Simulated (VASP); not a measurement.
These are revPBE GGA, VASP's PBE PAW potentials (set 64) (plane waves; VASP) values and carry that method's errors.

VASP input:

**KPOINTS**
```
K-points
0
G
4 4 4
0 0 0
```

### KPOINTS_OPT
```
k-points along high-symmetry lines
10
Line-mode
Reciprocal
  0.000000   0.000000   0.000000 ! GAMMA
  0.500000   0.000000   0.500000 ! X

  0.500000   0.000000   0.500000 ! X
  0.625000   0.250000   0.625000 ! U

  0.375000   0.375000   0.750000 ! K
  0.000000   0.000000   0.000000 ! GAMMA

  0.000000   0.000000   0.000000 ! GAMMA
  0.500000   0.500000   0.500000 ! L

  0.500000   0.500000   0.500000 ! L
  0.500000   0.250000   0.750000 ! W

  0.500000   0.250000   0.750000 ! W
  0.500000   0.000000   0.500000 ! X
```

File POSCAR:
```
Ge3N4
4.194890
  0.0000000000   1.0000000000   1.0000000000
  1.0000000000   0.0000000000   1.0000000000
  1.0000000000   1.0000000000   0.0000000000
Ge N
6 8
Cart
  1.2500000000   1.2500000000   1.2500000000
  1.2500000000   0.7500000000   0.7500000000
  0.7500000000   0.7500000000   1.2500000000
  0.7500000000   1.2500000000   0.7500000000
  0.0000000000   0.0000000000   0.0000000000
  0.5000000000   0.5000000000   0.5000000000
  1.2336800000   0.7663200000   1.2336800000
  1.7336800000   1.7336800000   1.7336800000
  0.7663200000   1.2336800000   1.2336800000
  1.2663200000   1.2663200000   1.7336800000
  1.2336800000   1.2336800000   0.7663200000
  1.7336800000   1.2663200000   1.2663200000
  0.7663200000   0.7663200000   0.7663200000
  1.2663200000   1.7336800000   1.2663200000
```

### INCAR
```
SYSTEM  =  Ge3N4
PREC  =  Accurate; ENCUT  =  400; LREAL  =  Auto
LASPH  =  .TRUE.
EDIFF  =  1E-6; NELM  =  100; ALGO  =  Normal
LMAXMIX  =  4
ISMEAR  =  0; SIGMA  =  0.02
GGA  =  RE
ISIF  =  2
LWAVE  =  .FALSE.; LCHARG  =  .FALSE.
```

POTCAR, in this order: Ge_d N (PBE.64 set). Program: vasp_std.

What VASP printed:

OSZICAR:
```
       N       E                     dE             d eps       ncg     rms          rms(c)
DAV:   1     0.177744485648E+04    0.17774E+04   -0.43060E+04  1520   0.402E+03
DAV:   2     0.316174544430E+03   -0.14613E+04   -0.13871E+04  1184   0.106E+03
DAV:   3    -0.615359101597E+02   -0.37771E+03   -0.36168E+03  1292   0.281E+02
DAV:   4    -0.983814877831E+02   -0.36846E+02   -0.36060E+02  1376   0.103E+02
DAV:   5    -0.998771409549E+02   -0.14957E+01   -0.14819E+01  1408   0.197E+01    0.206E+01
DAV:   6    -0.875823197826E+02    0.12295E+02   -0.42021E+01  1656   0.460E+01    0.777E+00
DAV:   7    -0.877806479545E+02   -0.19833E+00   -0.40674E+00  1408   0.820E+00    0.485E+00
DAV:   8    -0.877550841627E+02    0.25564E-01   -0.33034E-01  1648   0.573E+00    0.108E+00
DAV:   9    -0.877513399188E+02    0.37442E-02   -0.72975E-02  1680   0.208E+00    0.306E-01
DAV:  10    -0.877526241241E+02   -0.12842E-02   -0.76352E-03  1600   0.641E-01    0.144E-01
DAV:  11    -0.877531745039E+02   -0.55038E-03   -0.17079E-03  1360   0.320E-01    0.381E-02
DAV:  12    -0.877531924725E+02   -0.17969E-04   -0.64298E-05  1432   0.463E-02    0.142E-02
DAV:  13    -0.877532040093E+02   -0.11537E-04   -0.16087E-05  1312   0.224E-02    0.604E-03
DAV:  14    -0.877532034394E+02    0.56992E-06   -0.10734E-06   896   0.874E-03
   1 F= -.87753203E+02 E0= -.87753203E+02  d E =-.258889E-30
       N       E                     dE             ncg
       N       E                     dE             ncg
       N       E                     dE             ncg
       N       E                     dE             ncg
       N       E                     dE             ncg
       N       E                     dE             ncg
       N       E                     dE             ncg
       N       E                     dE             ncg
```

OUTCAR:
```
------------------------ aborting loop because EDIFF is reached ----------------------------------------
  FORCE on cell =-STRESS in cart. coord.  units (eV):
  Direction    XX          YY          ZZ          XY          YZ          ZX
  --------------------------------------------------------------------------------------
  Total       -6.6753816     -6.6753816     -6.6753816      0.0000000      0.0000000      0.0000000
  in kB      -72.4427545    -72.4427545    -72.4427545      0.0000000      0.0000000      0.0000000
  external PRESSURE =     -72.4427545 kB  Pullay stress =       0.0000000 kB
  volume of cell :      147.64
      direct lattice vectors                 reciprocal lattice vectors
     0.000000000  4.194890000  4.194890000    -0.119192637  0.119192637  0.119192637
     4.194890000  0.000000000  4.194890000     0.119192637 -0.119192637  0.119192637
     4.194890000  4.194890000  0.000000000     0.119192637  0.119192637 -0.119192637
  FREE ENERGIE OF THE ION-ELECTRON SYSTEM (eV)
  ---------------------------------------------------
  free  energy   TOTEN  =       -87.7532034394 eV

  energy  without entropy=      -87.7532034394  energy(sigma->0) =      -87.75320344
```
(Selected blocks of OUTCAR.)

At this cut-off the stress carries a Pulay error, which pulls relaxed volumes low.

The structure comes from a computed database's Ge3N4 entry; how it stands against other phases isn't given here. The cell was not relaxed at this level.
